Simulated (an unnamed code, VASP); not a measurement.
# Si7Ge17 (generalised stacking fault on (111) (glide set) of a Ge-Si solid solution) in two plane-wave programs

Aim: how closely do two programs agree when they are given the same cell, functional and k mesh? The cell is taken from a series of runs on this material, whose earlier steps may have relaxed, scaled, displaced or heated it; both programs get it as it stands.

Program: the unnamed code. Level of theory: plane waves, with VASP 6.6.1 beside it; RPBE. Results are calculated unless marked as measured.

**1. The starting structure**

The cell holds 72 atoms: 51 Ge and 21 Si. Cell: a = 6.849 Å, b = 11.862 Å, c = 19.571 Å, α = 90.0°, β = 90.0°, γ = 90.0°. As first built, before any earlier steps moved the atoms or strained the cell (in the runner's words): diamond-structure Ge (a = 5.5919 A), cell with z along [111], 1 x 3 x 2 periods; the third cell vector is tilted by 0.000 of 1/2[11-2] and lengthened by 0.2 A, so the cell holds one fault (glide set); displaced by a Gaussian of 0.01 A; 21 of 72 Ge sites given to Si at random (lattice constant by Vegard's rule between Ge and Si). The structure's axis is c.

**2. The unnamed code: single point, RPBE**

The unnamed code runs on its default PAW (the set named soft_2) files.

A single point takes one fixed geometry, so differences don't come from the geometry; what else differs is listed under the comparison.

File input.yaml:

```yaml
crystal:
  lattice:
    - [6.84865, 0.0, 0.0]
    - [0.0, 11.86221, 0.0]
    - [0.0, 0.0, 19.57091]
  atoms:
    - { symbol: Ge, position: [0.49851, 0.16762, 0.0209] }
    - { symbol: Ge, position: [0.49827, 0.16677, 0.14499] }
    - { symbol: Ge, position: [0.8325, 0.16683, 0.18546] }
    - { symbol: Si, position: [0.83161, 0.16645, 0.30862] }
    - { symbol: Si, position: [0.00077, 0.00021, 0.02095] }
    - { symbol: Ge, position: [0.99982, 0.99899, 0.14373] }
    - { symbol: Si, position: [0.33101, 0.9999, 0.18511] }
    - { symbol: Ge, position: [0.33096, 0.00087, 0.31042] }
    - { symbol: Ge, position: [0.66644, 0.00085, 0.35052] }
    - { symbol: Si, position: [0.66581, 0.00022, 0.47445] }
    - { symbol: Si, position: [0.50027, 0.50021, 0.02067] }
    - { symbol: Si, position: [0.50271, 0.49971, 0.14401] }
    - { symbol: Ge, position: [0.83222, 0.50021, 0.18627] }
    - { symbol: Ge, position: [0.832, 0.49976, 0.30857] }
    - { symbol: Si, position: [0.00032, 0.3347, 0.02084] }
    - { symbol: Ge, position: [0.99921, 0.33449, 0.14516] }
    - { symbol: Ge, position: [0.33316, 0.33224, 0.186] }
    - { symbol: Si, position: [0.33238, 0.33256, 0.30957] }
    - { symbol: Ge, position: [0.66652, 0.33365, 0.35017] }
    - { symbol: Si, position: [0.66538, 0.33388, 0.47416] }
    - { symbol: Ge, position: [0.16441, 0.16623, 0.35066] }
    - { symbol: Ge, position: [0.16515, 0.16713, 0.47498] }
    - { symbol: Si, position: [0.49979, 0.1674, 0.51569] }
    - { symbol: Si, position: [0.5029, 0.16727, 0.63986] }
    - { symbol: Ge, position: [0.83306, 0.16585, 0.68014] }
    - { symbol: Si, position: [0.83346, 0.16518, 0.80394] }
    - { symbol: Ge, position: [0.99917, 0.00054, 0.51573] }
    - { symbol: Ge, position: [0.99719, 0.0006, 0.63968] }
    - { symbol: Si, position: [0.33152, 0.99973, 0.68087] }
    - { symbol: Ge, position: [0.3344, 0.99954, 0.80449] }
    - { symbol: Ge, position: [0.66631, 0.00194, 0.84568] }
    - { symbol: Si, position: [0.66702, 0.99883, 0.96892] }
    - { symbol: Ge, position: [0.49978, 0.83278, 0.0208] }
    - { symbol: Si, position: [0.50131, 0.83254, 0.14464] }
    - { symbol: Ge, position: [0.83281, 0.83283, 0.18601] }
    - { symbol: Ge, position: [0.8353, 0.83216, 0.30854] }
    - { symbol: Ge, position: [0.00344, 0.66635, 0.02112] }
    - { symbol: Ge, position: [0.00044, 0.66772, 0.14416] }
    - { symbol: Ge, position: [0.33251, 0.6677, 0.18586] }
    - { symbol: Ge, position: [0.33479, 0.66774, 0.30956] }
    - { symbol: Ge, position: [0.66653, 0.66586, 0.35072] }
    - { symbol: Ge, position: [0.66902, 0.66727, 0.47475] }
    - { symbol: Ge, position: [0.16387, 0.50185, 0.35025] }
    - { symbol: Ge, position: [0.16383, 0.49947, 0.47455] }
    - { symbol: Ge, position: [0.50213, 0.50011, 0.51615] }
    - { symbol: Ge, position: [0.49682, 0.50034, 0.63859] }
    - { symbol: Ge, position: [0.8339, 0.49929, 0.68116] }
    - { symbol: Ge, position: [0.83274, 0.50134, 0.80385] }
    - { symbol: Si, position: [0.00029, 0.33334, 0.51632] }
    - { symbol: Si, position: [0.00026, 0.33322, 0.63928] }
    - { symbol: Ge, position: [0.33319, 0.33457, 0.67984] }
    - { symbol: Ge, position: [0.33089, 0.33329, 0.80468] }
    - { symbol: Ge, position: [0.6674, 0.33334, 0.84557] }
    - { symbol: Ge, position: [0.66552, 0.3334, 0.96947] }
    - { symbol: Ge, position: [0.16645, 0.16743, 0.8461] }
    - { symbol: Ge, position: [0.16845, 0.16669, 0.96899] }
    - { symbol: Ge, position: [0.16531, 0.83276, 0.34939] }
    - { symbol: Ge, position: [0.16512, 0.83322, 0.47452] }
    - { symbol: Ge, position: [0.4981, 0.83287, 0.51494] }
    - { symbol: Ge, position: [0.498, 0.83405, 0.63959] }
    - { symbol: Ge, position: [0.83477, 0.83473, 0.68029] }
    - { symbol: Ge, position: [0.83388, 0.83299, 0.80497] }
    - { symbol: Ge, position: [0.99876, 0.66637, 0.51505] }
    - { symbol: Ge, position: [0.99982, 0.66774, 0.63969] }
    - { symbol: Ge, position: [0.33302, 0.66596, 0.68025] }
    - { symbol: Ge, position: [0.33404, 0.66689, 0.80435] }
    - { symbol: Ge, position: [0.66667, 0.66607, 0.84572] }
    - { symbol: Si, position: [0.66743, 0.66567, 0.96911] }
    - { symbol: Si, position: [0.16546, 0.4992, 0.8467] }
    - { symbol: Si, position: [0.16862, 0.50099, 0.96973] }
    - { symbol: Ge, position: [0.16741, 0.83368, 0.84522] }
    - { symbol: Si, position: [0.16589, 0.83374, 0.969] }
kpoints:
  mp_grid: { grid: [5, 3, 2] }
hamiltonian:
  xc: rpbe
scf:
  occupations: { method: fermi_dirac, width: 0.05 }
output:
  forces: true
  stress: true
  populations: true
  dos:
    method: { smearing: { sigma: 0.15 } }
    de: 0.1
    projected: { site_lists: { Ge: [Ge], Si: [Si] } }
  eigenvalues: true
```

Started as:

```
dft run input.yaml --threads 8 --pin off --max-ram 15872MiB --backend cpu --events-out ev --progress --plain --runs-dir out
```

Numbers of over 12 decimals in the logs are rounded to 6 here.

Output:

```text
Engine: dft, aarch64-unknown-linux-gnu
Pseudopotentials: kind: paw
Pseudopotential: Ge, paw, valence charge 14, recommended cutoff 420 eV (normal), Ge.paw
Pseudopotential: Si, paw, valence charge 4, recommended cutoff 420 eV (normal), Si.paw
Functional definition: RPBE
  parameter kappa = 0.804
  parameter beta = 0.066725
  exchange = rpbe_x(kappa = kappa, mu = beta*pi^2/3)
  correlation = pbe_c(beta = beta)
Crystal: 72 atoms, lattice volume = 1589.943 Å³
Basis set: ecut = 420 eV, 31101 PW (Γ), exchange–correlation on 96×160×270 points (8 copies of the dense FFT grid, shifted against one another)
Bands: 479, of which v1, the nominal top of the filled ones, is band 399 counted from 1 (398 counted from 0)
Symmetry: 1 space group operations
Space group: P1 (ITA 1), of the structure as read, at distance tolerance 1.2e-4 Å
k-points: 16 of 30 (time reversal used)
Non-local potential: Ge, projectors of the file, l = 0: 2, l = 1: 2, l = 2: 3, l = 3: 1
Non-local potential: Si, projectors of the file, l = 0: 2, l = 1: 2, l = 2: 2
PAW form: soft (Blöchl's): semilocal exchange-correlation on the pseudo side does not see the compensation charge
PAW frozen core: Ge, regenerated for the run's functional, and the local potential with it (the file was generated under x = pbe(κ = 0.804, μ = 0.219515), c = pbe(β = 0.066725))
PAW frozen core: Si, regenerated for the run's functional, and the local potential with it (the file was generated under x = pbe(κ = 0.804, μ = 0.219515), c = pbe(β = 0.066725))
PAW one-centre angular grid: Ge, 590 points (default); XC on 64 Gauss nodes
PAW one-centre angular grid: Si, 110 points (default); XC on 64 Gauss nodes
Initial density: superposition of atomic densities (neutral atoms: chi_scale 0, normalization atom), corrected by the library's trained network
Initial wavefunctions: pseudopotential atomic-orbital guess
Functional: x = rpbe, c = pbe(β = 0.066725)
SCF iter   1: F=—  HF=-232749.186102 eV  |F-HF|=—  |Δ(HF+E_count)|=         —  Δρ=2.34e-3  dr2=2.55e-1  ethr=1.77e-3  ⟨swp⟩=5.4  Hψ=27390  notcnv=0  defer=387
preconditioner: auto → Resta (q_TF=auto, 2.432 Å⁻¹)  ε∞=2.7  [insulator: Δε(μ)=0.385 eV  Ē_g=20.465 eV  σ=0.050 eV  W_gap=0.96  n_scr=382 (ndim 8)  ℏωp=26.3 eV  f_vac=0.027  D(μ)=0.11/eV (n_scr^D=0)  ε∞_Penn≈2.7]
SCF iter   2: F=—  HF=-232749.137119 eV  |F-HF|=—  |Δ(HF+E_count)|=   4.90e-2  Δρ=1.17e-3  dr2=1.89e-1  ethr=3.20e-5  ⟨swp⟩=2.0  Hψ=15254  notcnv=0  defer=653
SCF iter   3: F=—  HF=-232749.117760 eV  |F-HF|=—  |Δ(HF+E_count)|=   1.94e-2  Δρ=6.45e-4  dr2=1.87e-2  ethr=2.37e-5  ⟨swp⟩=2.0  Hψ=8326  notcnv=0  defer=653
SCF iter   4: F=—  HF=-232749.116200 eV  |F-HF|=—  |Δ(HF+E_count)|=   1.56e-3  Δρ=3.32e-4  dr2=2.74e-3  ethr=2.35e-6  ⟨swp⟩=3.0  Hψ=13475  notcnv=0  defer=653
SCF iter   5: F=—  HF=-232749.115972 eV  |F-HF|=—  |Δ(HF+E_count)|=   2.28e-4  Δρ=1.08e-4  dr2=1.96e-4  ethr=3.44e-7  ⟨swp⟩=2.0  Hψ=9070  notcnv=0  defer=653
SCF iter   6: F=—  HF=-232749.116065 eV  |F-HF|=—  |Δ(HF+E_count)|=   9.36e-5  Δρ=3.77e-5  dr2=1.08e-4  ethr=2.46e-8  ⟨swp⟩=2.0  Hψ=13216  notcnv=0  defer=653
SCF iter   7: F=—  HF=-232749.116075 eV  |F-HF|=—  |Δ(HF+E_count)|=   9.99e-6  Δρ=2.02e-5  dr2=1.20e-5  ethr=1.36e-8  ⟨swp⟩=2.0  Hψ=8121  notcnv=0  defer=653
SCF iter   8: F=—  HF=-232749.117046 eV  |F-HF|=—  |Δ(HF+E_count)|=   9.71e-4  Δρ=1.02e-5  dr2=2.28e-5  ethr=1.51e-9  ⟨swp⟩=2.0  Hψ=14072  notcnv=0  defer=838
SCF iter   9: F=—  HF=-232749.117046 eV  |F-HF|=—  |Δ(HF+E_count)|=   4.23e-8  Δρ=4.72e-6  dr2=1.39e-6  ethr=1.51e-9  ⟨swp⟩=2.0  Hψ=8111  notcnv=0  defer=838
SCF iter  10: F=—  HF=-232749.117047 eV  |F-HF|=—  |Δ(HF+E_count)|=   3.68e-7  Δρ=2.10e-6  dr2=4.38e-7  ethr=1.74e-10  ⟨swp⟩=2.0  Hψ=13216  notcnv=0  defer=838
SCF iter  11: F=-232749.117047 eV  HF=-232749.117047 eV  |F-HF|=2.18e-8  |Δ(HF+E_count)|=   5.85e-8  Δρ=1.05e-6  dr2=4.40e-8  ethr=1.25e-11  ⟨swp⟩=9.4  Hψ=35934  notcnv=0
SCF 1 converged in 11 iterations: F = -232749.117047 eV  dr2 = 4.40e-8
  greatest PAW one-centre occupation: 0.998 electrons in one spin orbital (limit 2), on the Ge atom at site 61 (counted from 0), in its partial waves of l = 2
SCF converged after 11 iterations
Free energy (F): -232749.117047 eV
Harris-Foulkes:  -232749.117047 eV  (|F-HF|=2.18e-8)
Internal energy: -232749.114107 eV  (E = F + TS)
E sigma→0 (E₀):  -232749.115577 eV
Entropy (-TS):   -0.002940 eV (-0.041 meV/atom)
Fermi energy:    8.303254 eV
--- Per-component energies (eV) ---
  E_band       = -7742.215027
  E_kinetic    = 6518.279664
  E_local      = -145919.626272  (includes V_loc(G=0)·N_el)
  E_nonlocal   = 21863.310286
  E_hartree    = 65003.080192
  E_xc         = -5015.269479
  E_vxc        = -4262.770067  (∫ρ·V_xc dr)
  E_paw        = -114129.742561  (= ΣΔE_a)
  E_vpaw       = -15947.577206  (= ΣTr[D̂ρ^β])
[...]
k-point 15: bands = [... 395 lower, 6.9186, 6.9690, 7.0398, 7.0726, 8.6422, 8.9310, 8.9990, 9.0425, ... 76 higher]
--- Löwdin populations: 72 sites ---
  site symbol       q [e]
     0     Ge     13.9962
     1     Ge     13.9788
     2     Ge     13.9839
     3     Si      3.9094
     4     Si      3.9566
     5     Ge     13.9990
     6     Si      3.9279
     7     Ge     13.9902
     8     Ge     14.0103
     9     Si      3.9294
    10     Si      3.9749
    11     Si      3.9211
    12     Ge     13.9862
    13     Ge     13.9712
    14     Si      3.9479
    15     Ge     13.9799
    16     Ge     14.0042
    17     Si      3.9137
    18     Ge     14.0265
    19     Si      3.9433
    20     Ge     14.0061
    21     Ge     14.0024
    22     Si      3.9616
    23     Si      3.9415
[...]
64     Ge     13.9764
    65     Ge     13.9871
    66     Ge     13.9808
    67     Si      3.9433
    68     Si      3.9230
    69     Si      3.9729
    70     Ge     13.9816
    71     Si      3.9426
  spilling = 0.002277 (of n_electrons = 798.000000)
```

It took 15 min on 8 threads of Arm Neoverse V1, shared host; peak memory 11 GiB.

The column dr2 measures how far the density is from self-consistency, as an energy; F and HF (Harris–Foulkes) agree once it is small.

[end of part 1 of 2]

[Lines on the potential files, build, host, timing and source positions are cut from VASP's logs without a mark.]

[Logs are printed without paths, hosts, clocks, repeated set-up lines and the standing remarks that a program may print on its own settings, such as how far it seeks lower states.]

[Hosts, paths, dates, database ids (printed as entryN), source tags and the programs' standing remarks are cut or masked in the printed files.]

[VASP runs that did not converge can be left out without a line of their own.]
